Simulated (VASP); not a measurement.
Consider the following.

```
Na2S
1.0
    0.00000     3.27604     3.27604
    3.27604     0.00000     3.27604
    3.27604     3.27604     0.00000
Na S
2 1
Direct
  0.25000   0.25000   0.25000
  0.75000   0.75000   0.75000
  0.00000   0.00000   0.00000
```

The numbers are results of PBE GGA, VASP's PBE PAW potentials (set 64) (plane waves; VASP), not measurements. Numerical set-up: 480 eV cut-off, 6×6×6 Γ-centred mesh, Gaussian smearing of 0.050 eV, potentials Na_pv S.

Energy and stress use the plane-wave basis of the starting cell.

Question: The ions, cell shape and volume at an external pressure of 30.0 GPa are relaxed. Predict the relaxed structure.

Answer: 
```
Na2S
1.0
    0.00000     2.85126     2.85126
    2.85126     0.00000     2.85126
    2.85126     2.85126     0.00000
Na S
2 1
Cartesian
  1.42563   1.42563   1.42563
  4.27688   4.27688   4.27688
  0.00000   0.00000   0.00000
```
Space group Fm-3m (225), at a tolerance of 0.03 Å.

Question: How do energy and volume change from the first to the last step?

Answer: The energy (σ→0) changes by +523.7 meV/atom and the volume by -34.1 %, in 7 ionic steps.

```csv
step,E(σ→0) (eV),max force (eV/Å),pressure (GPa),volume (Å³)
1,-9.9754,0.000,0.18,70.32
2,-4.2759,0.000,95.60,34.61
3,-8.5509,0.000,27.73,47.17
4,-8.4399,0.000,29.45,46.55
5,-8.3629,0.000,30.65,46.14
6,-8.4359,0.000,29.51,46.53
7,-8.4044,0.000,30.03,46.36
```

The compound is Na2S in the antifluorite structure. This run relaxes it under an external pressure of 30 GPa. Symmetry was kept, so distortions that lower it aren't found, nor are changes to another structure type. Real Na2S turns into denser phases (anticotunnite, then Ni2In type) well below this pressure, so the relaxed cell is a compressed antifluorite phase, not the stable one.
